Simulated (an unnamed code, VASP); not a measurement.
# Cross-check of Ca3Cd5F16 (random fluorite-type alloy of CaF2 and CdF2) between VASP and the unnamed code, part 2 of 2

Wanted: the spread between two codes on one cell, functional and k mesh. Of the first pair: The structure shown is the start of the unnamed-code relaxation below; VASP solves that cell, so the two are compared at the walk's first step.

VASP 6.6.1 and the unnamed code.

So far. Step 3 (VASP: single point, LDA, start cell, pair 1): The run ends at a pressure of -2.20 GPa, with forces up to 4.2 eV/Å.

**6. VASP: single point, LDA, relaxed cell, pair 2**

Level of this step: LDA; plane waves and PAW (Ca_sv, F, Cd) (VASP).

The same cell, functional (in two slightly different forms) and mesh now go to VASP, with its own data sets.

The input, INCAR:

```
SYSTEM = Ca3Cd5F16
PREC = Accurate
ENCUT = 600
EDIFF = 1E-06
NELM = 120
ISMEAR = 0
SIGMA = 0.01
LREAL = Auto
ALGO = Normal
GGA = CA
NBANDS = 472
LORBIT = 11
LWAVE = .FALSE.
LCHARG = .FALSE.
ISIF = 2
LASPH = .TRUE.
GGA_COMPAT = .FALSE.
EFERMI = MIDGAP
NCORE = 2
```

The input, POSCAR:

```
Ca3Cd5F16
1.0
   10.6222620000     -0.0047440000     -0.0009580000
   -0.0047440000     10.6228640000      0.0023450000
   -0.0009580000      0.0023450000     10.6224840000
Ca F Cd
12 64 20
Direct
    0.9998800000      0.9986900000      0.9996500000
    0.2499200000      0.9985400000      0.2498700000
    0.2498500000      0.2487500000      0.9997400000
    0.2497700000      0.9986900000      0.7497300000
    0.9997800000      0.7487600000      0.2495700000
    0.4996700000      0.2486000000      0.2495900000
    0.4995100000      0.2485800000      0.7497400000
    0.7495900000      0.2484700000      0.4994400000
    0.4997400000      0.7486200000      0.2496500000
    0.4992900000      0.4986700000      0.4993600000
    0.7497200000      0.4987500000      0.7495700000
    0.7497300000      0.7487500000      0.4994500000
    0.1246500000      0.1239800000      0.1252100000
    0.3740100000      0.3735200000      0.3744500000
    0.1245100000      0.3737700000      0.3745400000
    0.3752800000      0.1232200000      0.1245500000
    0.3744700000      0.1238700000      0.3751600000
    0.1244900000      0.3738300000      0.1246800000
    0.3747400000      0.3738800000      0.1247100000
    0.1243100000      0.1239000000      0.3747500000
    0.1243500000      0.1240600000      0.6248300000
    0.3745700000      0.3742100000      0.8744300000
    0.1245300000      0.3737700000      0.8743800000
    0.3743400000      0.1237300000      0.6244600000
    0.3751100000      0.1233400000      0.8749700000
    0.1244600000      0.3739500000      0.6245500000
    0.3738600000      0.3736800000      0.6247100000
    0.1247300000      0.1238000000      0.8744400000
    0.1248500000      0.6235700000      0.1243800000
    0.3747200000      0.8734400000      0.3750900000
[... 60 atom lines left out ...]
    0.4995500000      0.9983500000      0.5001100000
    0.7498900000      0.9983300000      0.7498800000
    0.4998100000      0.4990600000      0.9996300000
    0.7504300000      0.4984000000      0.2483600000
    0.7497000000      0.7485600000      0.9992400000
    0.4993600000      0.7489600000      0.7501400000
```

The input, KPOINTS:

```
Automatic mesh
0
Gamma
1 1 1
0 0 0
```

Potentials, in the order of the species: Ca_sv, F and Cd (LDA family, release 64).

Started as:

```console
$ mpirun -np 8 vasp_gam
```

What it wrote:

```text
[... set-up lines as in an earlier step ...]
 entering main loop
       N       E                     dE             d eps       ncg     rms          rms(c)
DAV:   1     0.134510968397E+05    0.13451E+05   -0.53406E+05   944   0.213E+03
DAV:   2     0.134086624605E+04   -0.12110E+05   -0.11343E+05  1064   0.621E+02
DAV:   3    -0.433932042159E+03   -0.17748E+04   -0.17356E+04   984   0.243E+02
DAV:   4    -0.531197971671E+03   -0.97266E+02   -0.96658E+02  1136   0.563E+01
[...]
DAV:  21    -0.482379130176E+03    0.25174E-05   -0.76628E-06  1128   0.193E-02    0.862E-03
DAV:  22    -0.482379131110E+03   -0.93365E-06   -0.17574E-05  1192   0.122E-02    0.119E-02
DAV:  23    -0.482379130579E+03    0.53113E-06   -0.37179E-06   760   0.513E-03
   1 F= -.48237913E+03 E0= -.48237913E+03  d E =0.000000E+00
```

Hardware: 8 MPI ranks of Intel Xeon Platinum 8488C (Sapphire Rapids), shared host.

OUTCAR, selected parts (step 6):

```text
  Total        6.2321325      6.1355485      6.2190906     -0.0011096      0.0049803     -0.0086542
  in kB        8.3303387      8.2012372      8.3129059     -0.0014832      0.0066571     -0.0115679
  external PRESSURE =       8.2814939 kB  Pullay stress =       0.0000000 kB

 POSITION                                       TOTAL-FORCE (eV/Angst)
 -----------------------------------------------------------------------------------
     10.61529     10.60655     10.62015         0.002585     -0.003961      0.001279
      2.64974     10.60675      2.65634        -0.000785      0.000154     -0.002547
      2.65183      2.64360     10.62007         0.002989     -0.000784     -0.001481
      2.64767     10.60952      7.96610        -0.001792     -0.002045      0.002827
     10.61613      7.94982      2.65185         0.000234      0.003678     -0.000549
      5.30621      2.63906      2.65137        -0.004702      0.002076     -0.000743
      5.30403      2.64002      7.96421        -0.001229      0.003179      0.001029
      7.96068      2.63708      5.30516        -0.002995      0.003739      0.001574
      5.30458      7.95070      2.65318        -0.000219     -0.001471      0.001791
      5.30075      5.29611      5.30513         0.002274      0.001970      0.003105
      7.96064      5.29635      7.96275        -0.004306     -0.001074     -0.004408
[...]
1.32255      6.62470      3.98254        -0.015548      0.016101     -0.015010
      1.31976      6.62646      6.63689        -0.004936      0.000744      0.001404
[...]
-----------------------------------------------------------------------------------
    total drift:                               -0.004040     -0.012494     -0.007815

  FREE ENERGIE OF THE ION-ELECTRON SYSTEM (eV)
  ---------------------------------------------------
  free  energy   TOTEN  =      -482.3791305786 eV

  energy  without entropy=     -482.3791305786  energy(sigma->0) =     -482.37913058

[... 1 part as in an earlier step ...]

[... 2 further parts left out ...]
[key lines of the parts left out:]
E-fermi :   0.9304
```

The run ends at a pressure of 0.83 GPa, with forces up to 0.028 eV/Å.

**7. Side by side**

What differs besides the data sets and the points named for the pairs above, as far as they apply: the data sets hold 968 valence electrons in the unnamed code (on its default PAW (the set named soft_2) files) and 808 in VASP; the cutoff is 420 eV in the unnamed code and 600 eV in VASP (PREC = Accurate, projectors in real space). Total energies have different zeros and are not compared.

Both answers:

```
              quantity  unnamed  VASP  difference
        pressure (GPa)   -0.03   0.83       -0.85
gap on the k mesh (eV)   3.939  3.928      +0.012
```

The largest component of a force difference here is 27 meV/Å. A gap on the mesh is an upper bound, since the band edges may lie between its points.

**8. Outcome**

| Property | Result |
| --- | --- |
| r.m.s. force difference (single point, LDA, start cell, pair 1) | 6.3 % of the r.m.s. force |
| difference in gap on the k mesh (single point, LDA, relaxed cell, pair 2) | 0.012 eV |
| r.m.s. force difference (single point, LDA, relaxed cell, pair 2) | 10 meV/Å |
| difference in pressure (single point, LDA, relaxed cell, pair 2) | -0.85 GPa |

**Reading.** The r.m.s. force difference is 6.3 % of the r.m.s. force (single point, LDA, start cell, pair 1), beyond the 3 % picked in this series as the mark of a large difference. The data sets hold unlike numbers of valence electrons (968 in the unnamed code and 808 in VASP), so part of the differences may come from the potentials. What causes the difference of the single point, LDA, start cell, pair 1 pair stays open here. Such differences can come from data sets, numerical settings and the points named under the comparisons, not from the functional's error against experiment.

[Lines on the potential files, build, host, timing and source positions are cut from VASP's logs without a mark.]

[Logs are printed without paths, hosts, clocks, repeated set-up lines and the standing remarks that a program may print on its own settings, such as how far it seeks lower states.]

[Hosts, paths, dates, database ids (printed as entryN), source tags and the programs' standing remarks are cut or masked in the printed files.]

[VASP runs that did not converge can be left out without a line of their own.]
